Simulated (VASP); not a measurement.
Method: PBE GGA with spin-orbit coupling, VASP's PBE PAW potentials (set 64) (plane waves; VASP).

A VASP calculation is set up with these files.

KPOINTS:
```
Automatic mesh
0
Gamma
15 15 11
0 0 0
```

POSCAR:
```
FePt
1
    2.7279413163    -0.0000000000     0.0000000000
   -0.0000000000     2.7279413163     0.0000000000
    0.0000000000    -0.0000000000     3.7570430156
Fe Pt
1 1
Direct
  0.0000000000   0.0000000000   0.0000000000
  0.5000000000   0.5000000000   0.5000000000
```

**INCAR**
```
SYSTEM = FePt
PREC = Accurate
ENCUT = 400
EDIFF = 1E-7
NELM = 100
ALGO = Normal
LREAL = .FALSE.
LASPH = .TRUE.
ISMEAR = -5
GGA = PE
LMAXMIX = 6
MAGMOM = 0 0 2.9 0 0 0.3
LORBIT = 11
LWAVE = .FALSE.
LCHARG = .FALSE.
GGA_COMPAT = .FALSE.
LSORBIT = .TRUE.
ISYM = 2
ICHARG = 11
SAXIS = 0 0 1
NBANDS = 30
LORBMOM = .TRUE.
```

POTCAR, in this order: Fe Pt (PBE.64 set). Program: vasp_ncl. Read from the step before: CHGCAR.

Output of the run:

File OSZICAR:
```
       N       E                     dE             d eps       ncg     rms          rms(c)
DAV:   1     0.115884097444E+03    0.11588E+03   -0.70728E+03 21088   0.114E+03
DAV:   2    -0.822242478337E+01   -0.12411E+03   -0.11337E+03 21228   0.279E+02
DAV:   3    -0.150523554657E+02   -0.68299E+01   -0.65110E+01 23564   0.796E+01
DAV:   4    -0.151673132138E+02   -0.11496E+00   -0.11480E+00 23554   0.976E+00
DAV:   5    -0.151716491514E+02   -0.43359E-02   -0.43365E-02 26358   0.190E+00
DAV:   6    -0.151718446685E+02   -0.19552E-03   -0.19560E-03 26672   0.346E-01
DAV:   7    -0.151718506090E+02   -0.59405E-05   -0.59481E-05 27722   0.474E-02
DAV:   8    -0.151718508045E+02   -0.19548E-06   -0.19485E-06 18408   0.609E-03
DAV:   9    -0.151718508116E+02   -0.70590E-08   -0.80338E-08 15786   0.133E-03
   1 F= -.15171851E+02 E0= -.15171851E+02  d E =0.000000E+00  mag=     0.0000     0.0000     3.2700
```

OUTCAR:
```



 magnetization (x)

# of ion       s       p       d       tot
------------------------------------------
    1       -0.000   0.000  -0.000  -0.000
    2        0.000   0.000   0.000   0.000
--------------------------------------------------
tot         -0.000   0.000   0.000   0.000

 magnetization (y)

# of ion       s       p       d       tot
------------------------------------------
    1       -0.000   0.000   0.000   0.000
    2        0.000  -0.000  -0.000  -0.000
--------------------------------------------------
tot         -0.000   0.000  -0.000  -0.000

 magnetization (z)

# of ion       s       p       d       tot
------------------------------------------
    1        0.004  -0.008   2.911   2.907
    2       -0.025  -0.068   0.415   0.322
--------------------------------------------------
tot         -0.021  -0.077   3.326   3.229

 orbital moment (x)

 # of ion     p       d       tot
 ----------------------------------------
  1        -0.000  -0.000  -0.000
  2        -0.000  -0.000  -0.000

 orbital moment (y)

 # of ion     p       d       tot
 ----------------------------------------
  1        -0.000   0.000   0.000
  2        -0.000   0.000   0.000

 orbital moment (z)

 # of ion     p       d       tot
 ----------------------------------------
  1         0.000   0.066   0.066
  2         0.003   0.048   0.051

 Ion:    1  E_soc:     -0.0086769

 Ion:    2  E_soc:     -0.7296357
```
(Selected blocks of OUTCAR.)

**OUTCAR**
```
 val. band max:        8.5815602927   @ k =  -0.4000   0.2667  -0.1818

 cond. band min:       8.4533424206   @ k =   0.0667   0.0000   0.2727



 k-point     1 :       0.0000    0.0000    0.0000
  band No.  band energies     occupation
      1      -0.9533      1.00000
      2      -0.8483      1.00000
      3       2.2121      1.00000
      4       2.3632      1.00000
      5       2.7276      1.00000
      6       2.7412      1.00000
      7       5.0096      1.00000
      8       5.2481      1.00000
      9       5.5011      1.00000
     10       5.7973      1.00000
     11       6.3325      1.00000
     12       6.5575      1.00000
     13       6.7490      1.00000
     14       7.5055      1.00000
     15       7.8662      1.00000
     16       7.9090      1.00000
     17       8.0753      1.00000
     18       8.4687      1.00000
     19       9.1405      0.00000
     20      10.0742      0.00000
     21      10.2207      0.00000
     22      10.3145      0.00000
     23      10.6215      0.00000
     24      10.7529      0.00000
     25      17.9934      0.00000
     26      18.8259      0.00000
     27      19.8064      0.00000
     28      20.0359      0.00000
     29      20.6098      0.00000
     30      20.8756      0.00000

 k-point     2 :       0.0667    0.0000    0.0000
  band No.  band energies     occupation
      1      -0.8382      1.00000
      2      -0.7327      1.00000
      3       2.2754      1.00000
      4       2.4362      1.00000
      5       2.7733      1.00000
      6       2.8324      1.00000
      7       4.9978      1.00000
      8       5.2483      1.00000
      9       5.5236      1.00000
     10       5.7565      1.00000
     11       6.3094      1.00000
     12       6.5243      1.00000
     13       6.7422      1.00000
     14       7.4354      1.00000
     15       7.6539      1.00000
     16       7.8982      1.00000
     17       7.9751      1.00000
     18       8.3087      1.00000
     19       9.1301      0.00000
...
```

The density is held fixed in this step, so its total energy is not self-consistent and its stress is not usable. Energy differences between such runs from the same density with different SAXIS estimate the magnetic anisotropy (force theorem). Moments are given in the frame of SAXIS.

The compound is FePt in the L1_0 structure. It was relaxed first.
